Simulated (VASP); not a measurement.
These are PBE GGA, VASP's PBE PAW potentials (set 64) (plane waves; VASP) values and carry that method's errors.

VASP input:

KPOINTS:
```
Automatic mesh
0
G
  13 13 13
```

**POSCAR**
```
TiN
1
    0.0000000000     2.1200000000     2.1200000000
    2.1200000000     0.0000000000     2.1200000000
    2.1200000000     2.1200000000     0.0000000000
Ti N
1 1
Direct
  0.0000000000   0.0000000000   0.0000000000
  0.5000000000   0.5000000000   0.5000000000
```

INCAR:
```
# general
SYSTEM =TiN
PREC   =Accurate
ENCUT  =530   # plane-wave cut-off (eV)
LREAL  =.FALSE.   # projection in real space or not
LASPH  =.TRUE.

# electronic loop
EDIFF  =1E-6   # SCF stop (eV)
NELM   =100   # most electronic steps
ALGO   =Normal   # blocked Davidson
LMAXMIX=4   # l cut-off of mixed one-centre charges

# smearing
ISMEAR =1
SIGMA  =0.1

# functional
GGA    =PE   # PBE

# ions
IBRION =2   # conjugate gradients
NSW    =60
ISIF   =3
EDIFFG =-0.01

# output
LWAVE  =.FALSE.
LCHARG =.FALSE.
```

POTCAR, in this order: Ti_sv N (PBE.64 set). Program: vasp_std.

The run wrote:

File OSZICAR:
```
       N       E                     dE             d eps       ncg     rms          rms(c)
DAV:   1     0.143415837311E+03    0.14342E+03   -0.90682E+03  2016   0.171E+03
DAV:   2    -0.114506315841E+02   -0.15487E+03   -0.14776E+03  2132   0.418E+02
DAV:   3    -0.241499705659E+02   -0.12699E+02   -0.12307E+02  2404   0.118E+02
DAV:   4    -0.247874959000E+02   -0.63753E+00   -0.63651E+00  2836   0.259E+01
DAV:   5    -0.248071083792E+02   -0.19612E-01   -0.19611E-01  2580   0.384E+00    0.185E+01
DAV:   6    -0.199533110034E+02    0.48538E+01   -0.31631E+01  2456   0.715E+01    0.666E+00
DAV:   7    -0.196679676778E+02    0.28534E+00   -0.33942E+00  2392   0.237E+01    0.487E+00
DAV:   8    -0.197226055394E+02   -0.54638E-01   -0.99125E-01  2196   0.145E+01    0.338E+00
DAV:   9    -0.196433228477E+02    0.79283E-01   -0.20567E-01  2188   0.705E+00    0.114E+00
DAV:  10    -0.196388287411E+02    0.44941E-02   -0.72153E-02  2184   0.398E+00    0.510E-01
DAV:  11    -0.196374781352E+02    0.13506E-02   -0.67576E-03  2324   0.113E+00    0.145E-01
DAV:  12    -0.196373731608E+02    0.10497E-03   -0.11208E-03  2680   0.537E-01    0.423E-02
DAV:  13    -0.196373612028E+02    0.11958E-04   -0.16969E-04  2568   0.193E-01    0.143E-02
DAV:  14    -0.196373604807E+02    0.72207E-06   -0.74252E-06  2340   0.369E-02
   1 F= -.19637360E+02 E0= -.19637125E+02  d E =-.196374E+02
       N       E                     dE             d eps       ncg     rms          rms(c)
DAV:   1    -0.196717334354E+02   -0.34372E-01   -0.89993E-01  2024   0.155E+01    0.181E+00
DAV:   2    -0.196400041998E+02    0.31729E-01   -0.13478E-01  2172   0.590E+00    0.506E-01
DAV:   3    -0.196359304219E+02    0.40738E-02   -0.24708E-02  2412   0.143E+00    0.189E-01
DAV:   4    -0.196360283601E+02   -0.97938E-04   -0.72835E-03  2136   0.992E-01    0.118E-01
DAV:   5    -0.196365139347E+02   -0.48557E-03   -0.94471E-04  3068   0.305E-01    0.772E-02
DAV:   6    -0.196366271796E+02   -0.11324E-03   -0.12437E-04  2252   0.916E-02    0.745E-02
DAV:   7    -0.196369078019E+02   -0.28062E-03   -0.48496E-04  2800   0.187E-01    0.133E-02
DAV:   8    -0.196369123146E+02   -0.45127E-05   -0.92333E-05  2580   0.692E-02    0.116E-02
DAV:   9    -0.196369139184E+02   -0.16038E-05   -0.38385E-06  2348   0.174E-02    0.914E-03
DAV:  10    -0.196369136334E+02    0.28498E-06   -0.28167E-06  1720   0.169E-02
   2 F= -.19636914E+02 E0= -.19636687E+02  d E =0.446847E-03
       N       E                     dE             d eps       ncg     rms          rms(c)
DAV:   1    -0.196488621517E+02   -0.11948E-01   -0.27972E-01  2024   0.857E+00    0.100E+00
DAV:   2    -0.196389496299E+02    0.99125E-02   -0.39119E-02  2160   0.322E+00    0.281E-01
DAV:   3    -0.196377305612E+02    0.12191E-02   -0.72863E-03  2388   0.768E-01    0.103E-01
DAV:   4    -0.196377560538E+02   -0.25493E-04   -0.21778E-03  2164   0.550E-01    0.663E-02
DAV:   5    -0.196379105311E+02   -0.15448E-03   -0.30121E-04  3068   0.176E-01    0.412E-02
DAV:   6    -0.196379468745E+02   -0.36343E-04   -0.39584E-05  2196   0.564E-02    0.426E-02
DAV:   7    -0.196380340650E+02   -0.87190E-04   -0.14084E-04  2888   0.107E-01    0.666E-03
DAV:   8    -0.196380357308E+02   -0.16658E-05   -0.24153E-05  2580   0.346E-02    0.577E-03
DAV:   9    -0.196380361686E+02   -0.43780E-06   -0.76060E-07  1348   0.848E-03
   3 F= -.19638036E+02 E0= -.19637804E+02  d E =-.675688E-03
```

OUTCAR:
```
------------------------ aborting loop because EDIFF is reached ----------------------------------------
  FORCE on cell =-STRESS in cart. coord.  units (eV):
  Direction    XX          YY          ZZ          XY          YZ          ZX
  --------------------------------------------------------------------------------------
  Total       -0.0159523     -0.0159523     -0.0159523      0.0000000      0.0000000      0.0000000
  in kB       -1.3325745     -1.3325745     -1.3325745      0.0000000      0.0000000      0.0000000
  external PRESSURE =      -1.3325745 kB  Pullay stress =       0.0000000 kB
  volume of cell :       19.18
      direct lattice vectors                 reciprocal lattice vectors
     0.000000000  2.124570937  2.124570937    -0.235341636  0.235341636  0.235341636
     2.124570937 -0.000000000  2.124570937     0.235341636 -0.235341636  0.235341636
     2.124570937  2.124570937  0.000000000     0.235341636  0.235341636 -0.235341636
 POSITION                                       TOTAL-FORCE (eV/Angst)
 -----------------------------------------------------------------------------------
      0.00000      0.00000      0.00000        -0.000000      0.000000     -0.000000
      2.12457      2.12457      2.12457         0.000000      0.000000      0.000000
 -----------------------------------------------------------------------------------
    total drift:                                0.000000     -0.000000     -0.000000
  FREE ENERGIE OF THE ION-ELECTRON SYSTEM (eV)
  ---------------------------------------------------
  free  energy   TOTEN  =       -19.6380361686 eV

  energy  without entropy=      -19.6373402137  energy(sigma->0) =      -19.63780418

 reached required accuracy - stopping structural energy minimisation
```
(Selected blocks of OUTCAR.)

### CONTCAR
```
TiN
   1.00000000000000
     0.0000000000000000    2.1245709365913532    2.1245709365913532
     2.1245709365913532   -0.0000000000000000    2.1245709365913532
     2.1245709365913532    2.1245709365913532    0.0000000000000000
  Ti              N
     1     1
Direct
     0.0000000000000000    0.0000000000000000    0.0000000000000000
     0.5000000000000000    0.5000000000000000    0.5000000000000000
```

The compound is TiN in the rock salt structure. This run relaxes it. Symmetry was kept, so distortions that lower it aren't found. The electron count is odd and the run is not spin-polarised, which forces a metal.
